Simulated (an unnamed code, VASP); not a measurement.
**TeMo2O3: VASP beside the unnamed code**

Wanted: the spread between two codes on one cell, functional and k mesh. The cell is invented: As first built, before any earlier steps moved the atoms or strained the cell (in the runner's words): O for S, Te for Se in the Mo2SeS3 structure of space group P3m1. It may not be a known or stable phase. The two relaxations start from unlike cells of this crystal (the structure described is the unnamed code's start), so only their ends are compared.

Method: plane waves, with VASP 6.6.1 beside it; PBE, in the unnamed code.

## (1) Set-up

The structure is trigonal, space group P3m1 (No. 156). The conventional cell has a = 3.005 Å, b = 3.005 Å, c = 12.227 Å, α = 90.00°, β = 90.00°, γ = 120.00°. Nearest to Mo lie 6 O at 2.25 Å. Nearest to Mo lie 3 O at 2.25 Å and 3 Te at 2.35 Å. Nearest to Te lie 3 Mo at 2.35 Å and 6 Te at 3.00 Å. Nearest to O lie 3 Mo at 2.25 Å. Nearest to O lie 3 Mo at 2.25 Å. It derives from Mo2SeS3. As first built, before any earlier steps moved the atoms or strained the cell (in the runner's words): O for S, Te for Se in the Mo2SeS3 structure of space group P3m1. Farther neighbours and most contacts between anions are not listed.

## (2) the unnamed code: relaxation of cell and atoms, PBE

The unnamed code runs on its default PAW (the set named soft_2) files.

The relaxed volume is the usual yardstick between codes: in a stiff, nearly cubic crystal its relative difference is about their pressure difference at one cell divided by the bulk modulus.

Input file input.yaml:

```yaml
crystal:
  lattice:
    - [3.0049342859, 0.0, 0.0]
    - [-1.5024671429, 2.6023494283, 0.0]
    - [0.0, 0.0, 12.2274894835]
  atoms:
    - { symbol: Mo, position: [0.3333333333, 0.6666666667, 0.74771524] }
    - { symbol: Mo, position: [0.0, 0.0, 0.25673034] }
    - { symbol: Te, position: [0.3333333333, 0.6666666667, 0.12666645] }
    - { symbol: O, position: [0.0, 0.0, 0.86544516] }
    - { symbol: O, position: [0.0, 0.0, 0.62991674] }
    - { symbol: O, position: [0.3333333333, 0.6666666667, 0.37352606] }
kpoints:
  mp_grid: { grid: [8, 8, 2] }
scf:
  occupations: { method: gaussian, width: 0.03 }
hamiltonian:
  xc: pbe
output:
  forces: true
  stress: true
relax:
  f_tol: 0.02
  max_steps: 60
  cell: {}
```

On the command line:

```sh
$ dft run input.yaml --threads 2 --pin off --max-ram 4096MiB --backend cpu --events-out ev --progress --plain --runs-dir out
```

Numbers of over 12 decimals in the logs are rounded to 6 here.

Output:

```text
Engine: dft, aarch64-unknown-linux-gnu
Pseudopotentials: kind: paw
Pseudopotential: Mo, paw, valence charge 14, recommended cutoff 420 eV (normal), Mo.paw
Pseudopotential: Te, paw, valence charge 16, recommended cutoff 420 eV (normal), Te.paw
Pseudopotential: O, paw, valence charge 6, recommended cutoff 420 eV (normal), O.paw
Functional definition: PBE
  parameter kappa = 0.804
  parameter beta = 0.066725
  exchange = pbe_x(kappa = kappa, mu = beta*pi^2/3)
  correlation = pbe_c(beta = beta)
Crystal: 6 atoms, lattice volume = 95.618 Å³
Basis set: ecut = 420 eV, 1817 PW (Γ), exchange–correlation on 48×48×180 points (8 copies of the dense FFT grid, shifted against one another)
Bands: 38, of which v1, the nominal top of the filled ones, is band 31 counted from 1 (30 counted from 0)
Symmetry: 6 space group operations
Space group: P3m1 (ITA 156), of the structure as read, at distance tolerance 4.6e-5 Å
k-points: 20 of 128 (time reversal used)
Non-local potential: Mo, projectors of the file, l = 0: 3, l = 1: 2, l = 2: 2, l = 3: 1
Non-local potential: Te, projectors of the file, l = 0: 2, l = 1: 2, l = 2: 2, l = 3: 2
Non-local potential: O, projectors of the file, l = 0: 2, l = 1: 2, l = 2: 1
PAW form: soft (Blöchl's): semilocal exchange-correlation on the pseudo side does not see the compensation charge
PAW one-centre angular grid: Mo, 590 points (default); XC on 64 Gauss nodes
PAW one-centre angular grid: Te, 590 points (default); XC on 64 Gauss nodes
PAW one-centre angular grid: O, 110 points (default); XC on 64 Gauss nodes
Initial density: superposition of atomic densities (neutral atoms: chi_scale 0, normalization atom), corrected by the library's trained network
Initial wavefunctions: pseudopotential atomic-orbital guess
Functional: x = pbe(κ = 0.804, μ = 0.219515), c = pbe(β = 0.066725)
SCF iter   1: F=—  HF=-18589.951713 eV  |F-HF|=—  |Δ(HF+E_count)|=         —  Δρ=1.26e-2  dr2=3.66e-1  ethr=1.77e-3  ⟨swp⟩=9.2  Hψ=3583  notcnv=0
preconditioner: auto → Resta (q_TF=auto, 2.538 Å⁻¹)  ε∞=8.5  [insulator: Δε(μ)=1.053 eV  Ē_g=8.341 eV  σ=0.030 eV  W_gap=1.00  n_scr=26 (ndim 8)  ℏωp=22.8 eV  f_vac=0.148  D(μ)=0.00/eV (n_scr^D=0)  ε∞_Penn≈8.5]
SCF iter   2: F=—  HF=-18589.917610 eV  |F-HF|=—  |Δ(HF+E_count)|=   3.41e-2  Δρ=9.33e-3  dr2=1.46e-1  ethr=5.91e-4  ⟨swp⟩=2.0  Hψ=1073  notcnv=0  defer=22
SCF iter   3: F=—  HF=-18589.904983 eV  |F-HF|=—  |Δ(HF+E_count)|=   1.26e-2  Δρ=5.59e-3  dr2=6.96e-2  ethr=2.36e-4  ⟨swp⟩=2.0  Hψ=1109  notcnv=0  defer=22
SCF iter   4: F=—  HF=-18589.893746 eV  |F-HF|=—  |Δ(HF+E_count)|=   1.12e-2  Δρ=1.76e-3  dr2=1.80e-2  ethr=1.12e-4  ⟨swp⟩=2.0  Hψ=986  notcnv=0  defer=24
SCF iter   5: F=—  HF=-18589.888668 eV  |F-HF|=—  |Δ(HF+E_count)|=   5.08e-3  Δρ=1.38e-3  dr2=5.17e-3  ethr=2.90e-5  ⟨swp⟩=2.0  Hψ=1047  notcnv=0  defer=24
SCF iter   6: F=—  HF=-18589.888026 eV  |F-HF|=—  |Δ(HF+E_count)|=   6.42e-4  Δρ=1.68e-3  dr2=4.36e-3  ethr=8.33e-6  ⟨swp⟩=2.0  Hψ=1146  notcnv=0  defer=24
SCF iter   7: F=—  HF=-18589.887459 eV  |F-HF|=—  |Δ(HF+E_count)|=   5.67e-4  Δρ=3.51e-4  dr2=1.64e-4  ethr=7.03e-6  ⟨swp⟩=1.8  Hψ=887  notcnv=0  defer=24
SCF iter   8: F=—  HF=-18589.887499 eV  |F-HF|=—  |Δ(HF+E_count)|=   3.96e-5  Δρ=4.37e-4  dr2=2.76e-4  ethr=2.65e-7  ⟨swp⟩=2.0  Hψ=1094  notcnv=0  defer=24
SCF iter   9: F=—  HF=-18589.887479 eV  |F-HF|=—  |Δ(HF+E_count)|=   1.98e-5  Δρ=6.38e-5  dr2=7.37e-6  ethr=2.65e-7  ⟨swp⟩=2.0  Hψ=1038  notcnv=0  defer=24
SCF iter  10: F=—  HF=-18589.887486 eV  |F-HF|=—  |Δ(HF+E_count)|=   6.69e-6  Δρ=2.51e-5  dr2=9.85e-7  ethr=1.19e-8  ⟨swp⟩=2.0  Hψ=988  notcnv=0  defer=24
SCF iter  11: F=-18589.887486 eV  HF=-18589.887486 eV  |F-HF|=3.03e-9  |Δ(HF+E_count)|=   5.40e-7  Δρ=5.92e-6  dr2=5.89e-8  ethr=1.61e-10  ⟨swp⟩=4.0  Hψ=3208  notcnv=0
SCF 1 converged in 11 iterations: F = -18589.887486 eV  dr2 = 5.89e-8
  greatest PAW one-centre occupation: 0.999 electrons in one spin orbital (limit 2), on the Te atom at site 2 (counted from 0), in its partial waves of l = 2
relax step   1: F+E_penalty+E_count = -18589.88748611 eV  Δ(F+E_penalty+E_count) = +0.000e0 eV  max|allowed force component| = 1.540e1 eV/Å  Δτ_max = 0.0000 Å  P = +5.376 GPa  Ω = 95.618 Å³  (11 SCF iters, dr2 threshold 1.00e-7 eV, accepted)
[...]
relax step   9: F+E_penalty+E_count = -18594.00363588 eV  Δ(F+E_penalty+E_count) = -2.585e-4 eV  max|allowed force component| = 5.452e-3 eV/Å  Δτ_max = 0.0024 Å  P = -0.044 GPa  Ω = 95.810 Å³  energy of the carried Pulay correction = -4.815e-4 eV  (8 SCF iters, dr2 threshold 3.91e-8 eV, accepted)
[...]
relax step  10: F+E_penalty+E_count = -18594.00578172 eV  Δ(F+E_penalty+E_count) = -2.146e-3 eV  max|allowed force component| = 1.641e-2 eV/Å  Δτ_max = 0.0367 Å  P = +0.007 GPa  Ω = 95.090 Å³  energy of the carried Pulay correction = +1.325e-3 eV  (15 SCF iters, dr2 threshold 2.53e-8 eV, accepted)
[...]
relax step  11: F+E_penalty+E_count = -18594.00444417 eV  Δ(F+E_penalty+E_count) = +1.338e-3 eV  max|allowed force component| = 1.628e-2 eV/Å  Δτ_max = 0.0000 Å  P = -0.020 GPa  Ω = 95.090 Å³  stress off target by 4.11e-2 GPa  SCF on the basis re-selected at this cell (its energy is not comparable with the rows above)  (10 SCF iters)
basis re-selected at this cell: Δ(F+E_penalty+E_count) = +1.338e-3 eV, ΔP = -0.027 GPa vs the last step (what re-selecting the basis moved, of the pressure what is left beyond the Pulay correction that the steps carried, after the strain that the cell walked since its last selection, with what the two solves' SCF thresholds leave and, on support functions, any second-order correction that the steps lacked; it is no m [...]
SCF converged after 10 iterations
Free energy (F): -18594.004444 eV
Harris-Foulkes:  -18594.004444 eV  (|F-HF|=3.64e-12)
Internal energy: -18594.001665 eV  (E = F + TS)
E sigma→0 (E₀):  -18594.003055 eV
Entropy (-TS):   -0.002779 eV (-0.463 meV/atom)
Fermi energy:    11.316922 eV
--- Per-component energies (eV) ---
  E_band       = -612.988119
  E_kinetic    = 1583.626883
  E_local      = -6275.345993  (includes V_loc(G=0)·N_el)
  E_nonlocal   = 116.605782
  E_hartree    = 2788.425955
  E_xc         = -712.034425
  E_vxc        = -843.842729  (∫ρ·V_xc dr)
  E_paw        = -11536.180619  (= ΣΔE_a)
  E_vpaw       = -770.891111  (= ΣTr[D̂ρ^β])
  E_aug_tail   = 0.007112  (compensation charges beyond the density's cutoff)
  E_ewald      = -4559.106361
  E_smearing   = -0.002779  (= −TS)
  E_closure    = -0.000000  (closes the sum)
  Σ components = -18594.004444   (vs F -18594.004444, Δ=0.00e0)
--- Forces (eV/Å), atoms counted from 1 ---
  atom   1  Mo     0.00000000     0.00000000    -0.00042158
  atom   2  Mo    -0.00000000     0.00000000    -0.01618520
  atom   3  Te    -0.00000000     0.00000000     0.00049286
  atom   4  O      0.00000000    -0.00000000     0.00539072
  atom   5  O      0.00000000    -0.00000000    -0.00555577
  atom   6  O     -0.00000000     0.00000000     0.01627657
  max |Σ_I F_I| component: 2.40e-6 eV/Å
--- Stress (GPa, compression-positive) ---
       -0.041137       0.000000       0.000000
        0.000000      -0.041137       0.000000
        0.000000       0.000000       0.023700
  P = ⅓ Tr σ = -0.0195 GPa (-0.195 kbar)
--- Relaxed structure (10 steps of the walk, 10 accepted, 1 SCFs on fresh bases) ---
  F+E_penalty+E_count = -18594.00444417 eV   max|allowed force component| = 1.628e-2 eV/Å   (the final SCF, on the basis selected at the relaxed cell)
  cell:  # Å, volume = 95.0902 Å³
    - [3.002737, -2.8846447972908314e-11, 7.530483103749454e-19]
    - [-1.501369, 2.600447, -7.937020596395275e-19]
    - [3.0642567921743982e-18, -1.960166603319535e-18, 12.177850]
  atoms:
    - { symbol: Mo, position: [0.333333, 0.666667, 0.742988] }
    - { symbol: Mo, position: [-3.861807763595316e-18, -3.3145626391782487e-17, 0.282375] }
    - { symbol: Te, position: [0.333333, 0.666667, 0.113149] }
    - { symbol: O, position: [3.622352777249044e-18, -4.0629786932376604e-17, 0.841390] }
    - { symbol: O, position: [-2.499080653563213e-18, -3.4508353501767585e-17, 0.646512] }
    - { symbol: O, position: [0.333333, 0.666667, 0.373585] }
```

Run time: 37 s. Hardware: 2 threads of Arm Neoverse V2, shared host; peak memory 0.38 GiB.

In the SCF lines HF is the Harris–Foulkes energy and dr2 the Hartree energy of the density residual, in eV; the loop may stop once dr2 is under the threshold and the program's other checks hold. Hψ counts applications of the Hamiltonian.

## (3) VASP: relaxation of cell and atoms, PBE

Its own start cell and the same functional, mesh and smearing now go to VASP, with its own data sets.

Lines of VASP's logs that name or quote its potential files are left out.

Input file INCAR:

```
SYSTEM = TeMo2O3
PREC = Accurate
ENCUT = 600
EDIFF = 1E-07
NELM = 120
ISMEAR = 0
SIGMA = 0.03
LREAL = .FALSE.
ALGO = Normal
GGA = PE
NBANDS = 32
LASPH = .TRUE.
LORBIT = 11
LWAVE = .FALSE.
LCHARG = .FALSE.
ISIF = 3
IBRION = 2
NSW = 80
EDIFFG = -0.005
GGA_COMPAT = .FALSE.
NELMIN = 4
KPAR = 2
```

Input file POSCAR:

```
TeMo2O3
1.0
    3.0044416223      0.0000000000      0.0000000000
   -1.5022208111      2.6019225889      0.0000000000
    0.0000000000      0.0000000000     11.8241715767
Mo Te O
2 1 3
Direct
    0.3333334614      0.6666669228      0.7378901092
    0.0000000000      0.0000000000      0.2881149683
    0.3333334614      0.6666669228      0.1138359555
    0.0000000000      0.0000000000      0.8394158606
    0.0000000000      0.0000000000      0.6385012145
    0.3333334614      0.6666669228      0.3822420554
```

Input file KPOINTS:

```
Automatic mesh
0
Gamma
8 8 2
0 0 0
```

The projector-augmented-wave data sets are Mo_sv, Te and O (PBE family, release 64).

On the command line:

```sh
$ mpirun -np 2 vasp_std
```

Output:

```text
[banner, memory and clock lines left out]
running    2 mpi-ranks, on    1 nodes
 distrk:  each k-point on    1 cores,    2 groups
 distr:  one band on    1 cores,    1 groups

 POSCAR found type information on POSCAR MoTeO
 POSCAR found :  3 types and       6 ions
 LDA part: xc-table for (Slater+PW92), standard interpolation
 POSCAR, INCAR and KPOINTS ok, starting setup
 FFT: planning ... GRIDC
 FFT: planning ... GRID_SOFT
 FFT: planning ... GRID
 WAVECAR not read
 entering main loop
       N       E                     dE             d eps       ncg     rms          rms(c)
DAV:   1     0.553106574352E+03    0.55311E+03   -0.33102E+04  1328   0.177E+03
DAV:   2    -0.233539961562E+02   -0.57646E+03   -0.56316E+03  1528   0.456E+02
DAV:   3    -0.549829737286E+02   -0.31629E+02   -0.31433E+02  1608   0.104E+02
DAV:   4    -0.555632140434E+02   -0.58024E+00   -0.57871E+00  1576   0.140E+01
DAV:   5    -0.555777301977E+02   -0.14516E-01   -0.14507E-01  1680   0.180E+00    0.398E+01
DAV:   6    -0.491071846926E+02    0.64705E+01   -0.62444E+01  1448   0.459E+01    0.156E+01
DAV:   7    -0.482021568688E+02    0.90503E+00   -0.26831E+01  1368   0.285E+01    0.125E+01
DAV:   8    -0.471405896486E+02    0.10616E+01   -0.41268E+00  1456   0.120E+01    0.253E+00
DAV:   9    -0.471025687401E+02    0.38021E-01   -0.59583E-01  1520   0.400E+00    0.169E+00
DAV:  10    -0.471149886901E+02   -0.12420E-01   -0.68518E-02  1568   0.160E+00    0.130E+00
DAV:  11    -0.471086298785E+02    0.63588E-02   -0.68398E-02  1552   0.149E+00    0.104E+00
DAV:  12    -0.471050204996E+02    0.36094E-02   -0.22595E-02  1584   0.757E-01    0.586E-01
DAV:  13    -0.470974076482E+02    0.76129E-02   -0.61737E-03  1632   0.467E-01    0.435E-01
DAV:  14    -0.470939973605E+02    0.34103E-02   -0.24043E-03  1640   0.299E-01    0.753E-02
DAV:  15    -0.470947034330E+02   -0.70607E-03   -0.90424E-04  1512   0.163E-01    0.371E-01
DAV:  16    -0.470942476036E+02    0.45583E-03   -0.41863E-04  1592   0.140E-01    0.182E-01
DAV:  17    -0.470942303389E+02    0.17265E-04   -0.93645E-05  1504   0.455E-02    0.175E-01
DAV:  18    -0.470940775255E+02    0.15281E-03   -0.20247E-05  1680   0.314E-02    0.904E-02
DAV:  19    -0.470940275519E+02    0.49974E-04   -0.18238E-05  1664   0.269E-02    0.608E-03
DAV:  20    -0.470940290397E+02   -0.14877E-05   -0.35184E-06  1272   0.107E-02    0.166E-02
DAV:  21    -0.470940276518E+02    0.13879E-05   -0.64650E-07  1536   0.446E-03    0.212E-03
DAV:  22    -0.470940277414E+02   -0.89602E-07   -0.83028E-08   952   0.208E-03
   1 F= -.47094028E+02 E0= -.47092615E+02  d E =-.470940E+02
 curvature:   0.00 expect dE= 0.000E+00 dE for cont linesearch  0.000E+00
 trial: gam= 0.00000 g(F)=  0.270E-05 g(S)=  0.558E-05 ort = 0.000E+00 (trialstep = 0.100E+01)
 search vector abs. value=  0.828E-05
 bond charge predicted
       N       E                     dE             d eps       ncg     rms          rms(c)
DAV:   1    -0.470940837201E+02   -0.56068E-04   -0.21400E-03  1328   0.364E-01    0.731E-02
DAV:   2    -0.470946930913E+02   -0.60937E-03   -0.36561E-04  1600   0.144E-01    0.298E-01
DAV:   3    -0.470940384722E+02    0.65462E-03   -0.29721E-04  1632   0.105E-01    0.200E-02
DAV:   4    -0.470940306944E+02    0.77778E-05   -0.58566E-05  1560   0.371E-02    0.182E-02
DAV:   5    -0.470940290136E+02    0.16808E-05   -0.73291E-06  1608   0.168E-02    0.109E-02
DAV:   6    -0.470940282090E+02    0.80453E-06   -0.70932E-07  1472   0.520E-03    0.484E-03
DAV:   7    -0.470940278147E+02    0.39434E-06   -0.24626E-07  1160   0.343E-03    0.271E-03
DAV:   8    -0.470940274859E+02    0.32874E-06   -0.77753E-08   872   0.218E-03    0.829E-04
DAV:   9    -0.470940274780E+02    0.79681E-08   -0.30766E-08   840   0.112E-03
   2 F= -.47094027E+02 E0= -.47092618E+02  d E =0.263391E-06
 trial-energy change:    0.000000  1 .order   -0.000001   -0.000008    0.000006
 step:   0.4323(harm=  0.5853)  dis= 0.00007  next Energy=   -47.094029 (dE=-0.167E-05)
 reached required accuracy - stopping structural energy minimisation
```

(Continued in part 2 of 2.)

[Lines on the potential files, build, host, timing and source positions are cut from VASP's logs without a mark.]

[Logs are printed without paths, hosts, clocks, repeated set-up lines and the standing remarks that a program may print on its own settings, such as how far it seeks lower states.]

[Hosts, paths, dates, database ids (printed as entryN), source tags and the programs' standing remarks are cut or masked in the printed files.]

[VASP runs that did not converge can be left out without a line of their own.]
